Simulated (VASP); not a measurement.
The input files of a VASP run:

### INCAR
```
SYSTEM = PbF2
PREC = Accurate
ENCUT = 520
EDIFF = 1E-6
NELM = 100
ALGO = Normal
LREAL = .FALSE.
LASPH = .TRUE.
ISMEAR = 0
SIGMA = 0.05
GGA = PE
LMAXMIX = 4
LWAVE = .FALSE.
LCHARG = .FALSE.
ISIF = 2
```

KPOINTS:
```
Automatic mesh
0
Monkhorst-Pack
5 4 2
0 0 0
```

### POSCAR
```
PbF2
1
    0.0000000000     2.9700000000     2.9700000000
    2.9700000000     0.0000000000     2.9700000000
    2.9700000000     2.9700000000     0.0000000000
Pb F
1 2
Direct
  0.0000000000   0.0000000000   0.0000000000
  0.2500000000   0.2500000000   0.2500000000
  0.7500000000   0.7500000000   0.7500000000
```

POTCAR, in this order: Pb_d F (PBE.64 set). Program: vasp_std.

### Question
What happens when VASP runs on this input?

### Answer
There is a fault: the mesh has unequal divisions along equivalent axes and breaks the lattice's symmetry. The run ends without an error. Against the sound run, the energy per atom (σ→0) drops by 0.004 eV/atom; the pressure drops by 0.08 GPa; the band gap, read only at the mesh's own k-points, rises by 0.39 eV. That rise comes from where the two meshes sample the bands, not from a change in the bands themselves, and neither mesh need hit the true band edges.

File standard output:
```
 POSCAR found type information on POSCAR PbF
 POSCAR found :  2 types and       3 ions
 Reading from existing POTCAR
 Reading from existing POTCAR
 LDA part: xc-table for (Slater+PW92), standard interpolation

 -----------------------------------------------------------------------------
|                                                                             |
|           W    W    AA    RRRRR   N    N  II  N    N   GGGG   !!!           |
|           W    W   A  A   R    R  NN   N  II  NN   N  G    G  !!!           |
|           W    W  A    A  R    R  N N  N  II  N N  N  G       !!!           |
|           W WW W  AAAAAA  RRRRR   N  N N  II  N  N N  G  GGG   !            |
|           WW  WW  A    A  R   R   N   NN  II  N   NN  G    G                |
|           W    W  A    A  R    R  N    N  II  N    N   GGGG   !!!           |
|                                                                             |
|     Your reciprocal lattice and k-lattice belong to different lattice       |
|     classes:                                                                |
|                                                                             |
|        The reciprocal lattice is body-centered cubic,                       |
|        whereas your k-lattice is triclinic.                                 |
|                                                                             |
|     Results are often still useful ...                                      |
|                                                                             |
 -----------------------------------------------------------------------------

 POSCAR, INCAR and KPOINTS ok, starting setup
 WAVECAR not read
 entering main loop
       N       E                     dE             d eps       ncg     rms          rms(c)
DAV:   1     0.303877731151E+03    0.30388E+03   -0.15258E+04   720   0.177E+03
DAV:   2     0.107131489568E+02   -0.29316E+03   -0.28203E+03   814   0.455E+02
DAV:   3    -0.155317708994E+02   -0.26245E+02   -0.25954E+02   844   0.152E+02
DAV:   4    -0.162752623456E+02   -0.74349E+00   -0.74289E+00   808   0.269E+01
DAV:   5    -0.162978748223E+02   -0.22612E-01   -0.22611E-01   842   0.463E+00    0.801E+00
DAV:   6    -0.143596838454E+02    0.19382E+01   -0.10376E+01   916   0.272E+01    0.269E+00
DAV:   7    -0.143553700635E+02    0.43138E-02   -0.45268E-01   722   0.465E+00    0.155E+00
DAV:   8    -0.143523064673E+02    0.30636E-02   -0.10043E-01   720   0.397E+00    0.489E-01
DAV:   9    -0.143498542326E+02    0.24522E-02   -0.19426E-02   776   0.109E+00    0.991E-02
DAV:  10    -0.143510038162E+02   -0.11496E-02   -0.14143E-03   720   0.391E-01    0.241E-02
DAV:  11    -0.143510054873E+02   -0.16711E-05   -0.90080E-05   758   0.914E-02    0.955E-03
DAV:  12    -0.143510145900E+02   -0.91027E-05   -0.28679E-05   768   0.558E-02    0.789E-03
DAV:  13    -0.143510135574E+02    0.10325E-05   -0.78766E-06   634   0.328E-02    0.871E-04
DAV:  14    -0.143510135995E+02   -0.42077E-07   -0.45915E-07   420   0.606E-03
   1 F= -.14351014E+02 E0= -.14351014E+02  d E =-.879415E-18
```

OUTCAR:
```
------------------------ aborting loop because EDIFF is reached ----------------------------------------
  FORCE on cell =-STRESS in cart. coord.  units (eV):
  Direction    XX          YY          ZZ          XY          YZ          ZX
  --------------------------------------------------------------------------------------
  Total        0.6224261      0.6224261      0.6224261     -0.0000000     -0.0000000     -0.0000000
  in kB       19.0326393     19.0326393     19.0326393     -0.0000000     -0.0000000     -0.0000000
  external PRESSURE =      19.0326393 kB  Pullay stress =       0.0000000 kB
  volume of cell :       52.40
      direct lattice vectors                 reciprocal lattice vectors
     0.000000000  2.970000000  2.970000000    -0.168350168  0.168350168  0.168350168
     2.970000000  0.000000000  2.970000000     0.168350168 -0.168350168  0.168350168
     2.970000000  2.970000000  0.000000000     0.168350168  0.168350168 -0.168350168
 POSITION                                       TOTAL-FORCE (eV/Angst)
 -----------------------------------------------------------------------------------
      0.00000      0.00000      0.00000        -0.000000     -0.000000     -0.000000
      1.48500      1.48500      1.48500         0.000000      0.000000      0.000000
      4.45500      4.45500      4.45500        -0.000000     -0.000000     -0.000000
 -----------------------------------------------------------------------------------
    total drift:                                0.000000     -0.000000      0.000000
  FREE ENERGIE OF THE ION-ELECTRON SYSTEM (eV)
  ---------------------------------------------------
  free  energy   TOTEN  =       -14.3510135995 eV

  energy  without entropy=      -14.3510135995  energy(sigma->0) =      -14.35101360
```
(Selected blocks of OUTCAR.)

To mend it, correct KPOINTS.
File KPOINTS:
```
Automatic mesh
0
Gamma
5 5 5
0 0 0
```
The mended run (PBE GGA, plane waves, VASP's PBE PAW potentials (set 64)) converges, and its OSZICAR ends with
```
   1 F= -.14339228E+02 E0= -.14339228E+02  d E =-.521409E-17
```

The compound is PbF2 in the fluorite structure, the β form. The cell was not relaxed at this level.
